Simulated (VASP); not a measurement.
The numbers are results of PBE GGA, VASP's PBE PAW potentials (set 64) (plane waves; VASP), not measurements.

The input files of a VASP run:

### KPOINTS
```
K-points
0
Gamma
1 1 1
```

**INCAR**
```
SYSTEM = Mg32O31
PREC = Normal
ENCUT = 400
EDIFF = 1E-6
NELM = 100
ALGO = Fast
LREAL = Auto
LASPH = .TRUE.
ISMEAR = 0
SIGMA = 0.05
GGA = PE
LWAVE = .TRUE.
LCHARG = .FALSE.
NELMIN = 4
ISYM = 0
NELECT = 248.0
ISPIN = 2
NUPDOWN = 2
MAGMOM = 63*0.0317
LORBIT = 11
LHYPERFINE = .TRUE.
```

**POSCAR**
```
Mg32O31
1.0
  8.4869590160   0.0000000000   0.0000000000
  0.0000000000   8.4869590160   0.0000000000
  0.0000000000   0.0000000000   8.4869590160
Mg O
32 31
Cart
  4.2426651911   8.4824228951   8.4700263259
  6.3630757006   2.1224483692   0.0021395199
  6.3758636187   8.4845165371   2.1213866422
  8.4867130206   8.4857193811   8.4829735604
  2.1241814326   2.1215247326   0.0029165528
  4.2454678616   4.2399854923   8.3860904897
  6.3631108985   6.3612985076   0.0026882528
  2.1059695091   8.4843754915   2.1214341912
  4.2424994934   2.0188355830   2.1188545164
  6.4630666787   4.2430626702   2.1230875883
  4.2421731715   8.4840656929   4.2544155352
  6.3628704774   2.1217793592   4.2413492830
  6.3702127527   8.4857886856   6.3655430938
  0.0017143097   4.2420893254   8.4762629576
  2.1237009103   6.3595548704   0.0020977055
  8.4840380610   2.1074723909   2.1228706549
  2.0234945110   4.2399800021   2.1233684413
  4.2403463434   6.4593598653   2.1195678546
  8.4860563727   8.4862237967   4.2490638439
  2.1228526243   2.1211223770   4.2410346791
  4.2450236431   4.2396710089   4.3392574265
  6.3619883073   6.3628698197   4.2414125354
  2.1157683271   8.4852152014   6.3654000410
  4.2443451252   2.1053900976   6.3629246616
  6.3808622076   4.2428430353   6.3656497944
  8.4863087180   6.3773910303   2.1232197965
  0.0007962541   4.2426972557   4.2593142758
  2.1235237187   6.3608199382   4.2418510566
  0.0000832011   2.1162380268   6.3664162220
  2.1105404690   4.2404407404   6.3657505796
  4.2434883438   6.3752847275   6.3628277396
  0.0007417297   6.3695994282   6.3666238546
  6.3428011872   2.1410008107   2.1214928616
  0.0000830992   4.2421299254   2.1237078857
  8.4863486365   2.1262431806   4.2390755409
  2.1413020384   2.1393098385   2.1219081353
  6.3423993840   6.3424532677   2.1221828479
  8.4842604932   8.4855890290   2.1226002595
  4.2435141993   2.1391805600   4.2194388743
  6.3457715753   4.2425154395   4.2231372602
  8.4862409802   6.3590155351   4.2389482518
  6.3606586096   2.1258814486   6.3652832044
  0.0023508639   4.2427007514   6.3672839159
  8.4864282603   2.1263931791   0.0067198664
  2.1407305130   6.3423529850   2.1220064278
  4.2409690163   8.4830305758   2.1192864873
  2.1434667646   4.2403091926   4.2220433082
  4.2425844869   6.3411992771   4.2200561953
  6.3588762658   8.4850136293   4.2379508084
  2.1275469710   2.1255032773   6.3650226599
  4.2451264168   4.2400507825   6.3637332608
  6.3602335657   6.3587059835   6.3651127422
  8.4867561344   8.4864120340   6.3660658396
  4.2444086340   2.1390222884   0.0195023605
  6.3451732719   4.2423941057   0.0220739923
  0.0003827652   6.3582843955   0.0070570108
  2.1260747569   8.4850228784   4.2382445853
  2.1277347814   6.3569181122   6.3652733231
  4.2426615604   8.4839746779   6.3627395449
  2.1454204634   4.2404511285   0.0234589078
  4.2426340117   6.3411420478   0.0188415676
  6.3597263027   8.4848269459   0.0051984712
  2.1263374588   8.4845986391   0.0047799096
```

POTCAR, in this order: Mg O (PBE.64 set). Program: vasp_gam. Read from the step before: WAVECAR.

What VASP printed:

OSZICAR:
```
       N       E                     dE             d eps       ncg     rms          rms(c)
DAV:   1    -0.378403588211E+03   -0.37840E+03   -0.19801E-06   536   0.320E-03    0.634E-04
RMM:   2    -0.378403588205E+03    0.57153E-08   -0.14388E-07   386   0.100E-03    0.320E-04
RMM:   3    -0.378403588203E+03    0.25539E-08   -0.27329E-09   170   0.402E-04    0.180E-04
RMM:   4    -0.378403588202E+03    0.29286E-09   -0.12073E-09   100   0.405E-04
   1 F= -.37840359E+03 E0= -.37838431E+03  d E =-.385654E-01  mag=     2.0000
```

### OUTCAR
```
------------------------ aborting loop because EDIFF is reached ----------------------------------------
  FORCE on cell =-STRESS in cart. coord.  units (eV):
  Direction    XX          YY          ZZ          XY          YZ          ZX
  --------------------------------------------------------------------------------------
  Total      -29.4488133    -29.4392275    -29.4902392      0.0042653      0.0007406      0.0031158
  in kB      -77.1830732    -77.1579496    -77.2916473      0.0111789      0.0019410      0.0081663
  external PRESSURE =     -77.2108900 kB  Pullay stress =       0.0000000 kB
  volume of cell :      611.30
      direct lattice vectors                 reciprocal lattice vectors
     8.486959016  0.000000000  0.000000000     0.117827834  0.000000000  0.000000000
     0.000000000  8.486959016  0.000000000     0.000000000  0.117827834  0.000000000
     0.000000000  0.000000000  8.486959016     0.000000000  0.000000000  0.117827834
 POSITION                                       TOTAL-FORCE (eV/Angst)
 -----------------------------------------------------------------------------------
      4.24267      8.48242      8.47003         0.000261      0.009433      0.008290
      6.36308      2.12245      0.00214         0.005365     -0.008029     -0.002554
      6.37586      8.48452      2.12139         0.007654     -0.001124     -0.001375
      8.48671      8.48572      8.48297        -0.003017     -0.000317      0.008666
      2.12418      2.12152      0.00292        -0.005229     -0.006266     -0.007867
      4.24547      4.23999      8.38609        -0.008627      0.006870      0.019906
      6.36311      6.36130      0.00269         0.003893      0.003116     -0.006655
      2.10597      8.48438      2.12143         0.009933      0.001172     -0.000612
      4.24250      2.01884      2.11885         0.001544      0.016495      0.012262
      6.46307      4.24306      2.12309         0.000583     -0.008069     -0.005864
      4.24217      8.48407      4.25442         0.001206     -0.001223      0.015301
      6.36287      2.12178      4.24135         0.004327     -0.002606      0.000117
      6.37021      8.48579      6.36554        -0.005572     -0.006525     -0.003659
      0.00171      4.24209      8.47626        -0.007186     -0.001532     -0.016688
      2.12370      6.35955      0.00210        -0.004352      0.009897     -0.002532
      8.48404      2.10747      2.12287         0.012533     -0.002824     -0.003381
      2.02349      4.23998      2.12337         0.002107      0.008401     -0.007074
      4.24035      6.45936      2.11957         0.013264      0.005901      0.006819
      8.48606      8.48622      4.24906        -0.000342     -0.005358     -0.010913
      2.12285      2.12112      4.24103         0.001072     -0.002848      0.003182
      4.24502      4.23967      4.33926        -0.008035      0.008231      0.009985
      6.36199      6.36287      4.24141         0.009560     -0.006103      0.003095
      2.11577      8.48522      6.36540         0.010742     -0.003460     -0.004160
      4.24435      2.10539      6.36292        -0.004528      0.003320      0.008193
      6.38086      4.24284      6.36565        -0.010384     -0.005532     -0.003333
      8.48631      6.37739      2.12322        -0.001837     -0.005537     -0.003548
      0.00080      4.24270      4.25931        -0.003354     -0.003090     -0.003630
      2.12352      6.36082      4.24185        -0.005332      0.002352      0.000565
      0.00008      2.11624      6.36642         0.002304     -0.000254     -0.001160
      2.11054      4.24044      6.36575        -0.006232      0.003456     -0.004497
      4.24349      6.37528      6.36283         0.000933      0.003301      0.005880
      0.00074      6.36960      6.36662        -0.003886     -0.010468     -0.003448
      6.34280      2.14100      2.12149         0.001112      0.004860      0.002295
      0.00008      4.24213      2.12371        -0.004424     -0.002493     -0.006629
      8.48635      2.12624      4.23908        -0.000919     -0.008035      0.000210
      2.14130      2.13931      2.12191         0.005816      0.006322     -0.003477
      6.34240      6.34245      2.12218         0.002910     -0.001799     -0.005811
      8.48426      8.48559      2.12260         0.009343     -0.000523     -0.003047
      4.24351      2.13918      4.21944         0.000188      0.010322      0.007447
      6.34577      4.24252      4.22314        -0.011103     -0.006363     -0.006815
      8.48624      6.35902      4.23895         0.005819      0.000878      0.005087
      6.36066      2.12588      6.36528        -0.001712     -0.005294     -0.001965
      0.00235      4.24270      6.36728        -0.008233     -0.003671     -0.004173
      8.48643      2.12639      0.00672         0.004887     -0.008981     -0.006934
      2.14073      6.34235      2.12201         0.009186     -0.005179     -0.001490
      4.24097      8.48303      2.11929         0.008606      0.002306      0.006297
      2.14347      4.24031      4.22204        -0.001274      0.007101     -0.000509
      4.24258      6.34120      4.22006         0.001749      0.000566      0.004949
      6.35888      8.48501      4.23795         0.004182      0.003956      0.002736
      2.12755      2.12550      6.36502        -0.003777     -0.006659      0.003356
      4.24513      4.24005      6.36373        -0.003305      0.003360     -0.004724
      6.36023      6.35871      6.36511         0.001299     -0.000159      0.002559
      8.48676      8.48641      6.36607         0.000684     -0.006571     -0.001667
      4.24441      2.13902      0.01950        -0.006678      0.008523      0.007242
      6.34517      4.24239      0.02207        -0.005390     -0.003912     -0.000043
      0.00038      6.35828      0.00706        -0.001515      0.003655     -0.011375
      2.12607      8.48502      4.23824        -0.004201     -0.003431     -0.000426
      2.12773      6.35692      6.36527        -0.008163      0.005864     -0.001229
      4.24266      8.48397      6.36274         0.005244      0.002774      0.007918
      2.14542      4.24045      0.02346        -0.011631      0.001994     -0.005640
      4.24263      6.34114      0.01884         0.006557      0.001354      0.012893
      6.35973      8.48483      0.00520        -0.000898     -0.000879     -0.005136
      2.12634      8.48460      0.00478        -0.003726     -0.000670     -0.001207
 -----------------------------------------------------------------------------------
    total drift:                               -0.000753     -0.009373      0.007359
  FREE ENERGIE OF THE ION-ELECTRON SYSTEM (eV)
  ---------------------------------------------------
  free  energy   TOTEN  =      -378.4035882025 eV

  energy  without entropy=     -378.3650228074  energy(sigma->0) =     -378.38430550

 total charge

# of ion       s       p       d       tot
------------------------------------------
    1        0.142   0.168   0.072   0.383
    2        0.142   0.169   0.073   0.384
    3        0.142   0.168   0.072   0.383
    4        0.141   0.168   0.073   0.382
    5        0.142   0.169   0.073   0.384
    6        0.151   0.172   0.072   0.395
    7        0.142   0.169   0.073   0.384
    8        0.142   0.168   0.072   0.383
    9        0.151   0.172   0.072   0.395
   10        0.151   0.172   0.072   0.395
   11        0.142   0.168   0.072   0.383
   12        0.142   0.169   0.073   0.384
   13        0.141   0.168   0.073   0.382
   14        0.142   0.168   0.072   0.383
   15        0.142   0.169   0.073   0.384
   16        0.142   0.168   0.072   0.383
   17        0.151   0.172   0.072   0.395
   18        0.151   0.172   0.072   0.395
   19        0.141   0.168   0.073   0.382
   20        0.142   0.169   0.073   0.384
   21        0.151   0.172   0.072   0.395
...
```
(Selected blocks of OUTCAR.)

At this cut-off the stress carries a Pulay error, which pulls relaxed volumes low. The cell is charged, with a uniform compensating background.  The supercell is sampled at Γ alone, which is coarse: total energies, pressure and levels can be off, energies of defects by several tenths of an eV.

The cell is a supercell with a defect, built from MgO (rock salt): vac_O, charge +2. NUPDOWN = 2 holds it in a triplet, which is an excited state: the ground state of this vacancy at charge +2 is a closed-shell singlet, with the vacancy level empty.
